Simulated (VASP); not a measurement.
NaI (rock salt):

```yaml
crystal:
  lattice:
    - [0.00000, 3.23500, 3.23500]
    - [3.23500, 0.00000, 3.23500]
    - [3.23500, 3.23500, 0.00000]
  atoms:
    - { symbol: Na, position: [0.00000, 0.00000, 0.00000] }
    - { symbol: I, position: [0.50000, 0.50000, 0.50000] }
```

The lowest empty band near Γ, direction [110], from mBJ (TB09) with spin-orbit coupling in VASP (PAW); its two spin partners are averaged. The gap over the points computed is 5.18 eV, and the next band on that side lies 3.19 eV away at the edge.

Numerical set-up: 400 eV cut-off, 8×8×8 Γ-centred mesh, Gaussian smearing of 0.050 eV, potentials Na_pv I.

```csv
distance from the edge in k (1/Å),distance in energy (meV)
0.018,3.5
0.025,6.8
0.035,13.3
0.050,27.1
0.070,52.8
```

Task: Fit E(1 + αE) = ħ²k²/2m* (ħ²/2m0 = 3.810 eV Å²) and predict the row at 0.095 1/Å.

Result: The rows don't resolve α, so a parabola serves: the electron mass is m* = 0.353 m0, and so 97.4 meV. The run gave 96.1 meV, -1.3 meV from the fit.

Left out are points under 3 meV from the edge, since the levels carry 0.1 meV, and points farther than half the way to the next band.

The compound is NaI in the rock salt structure. The cell was not relaxed at this level.
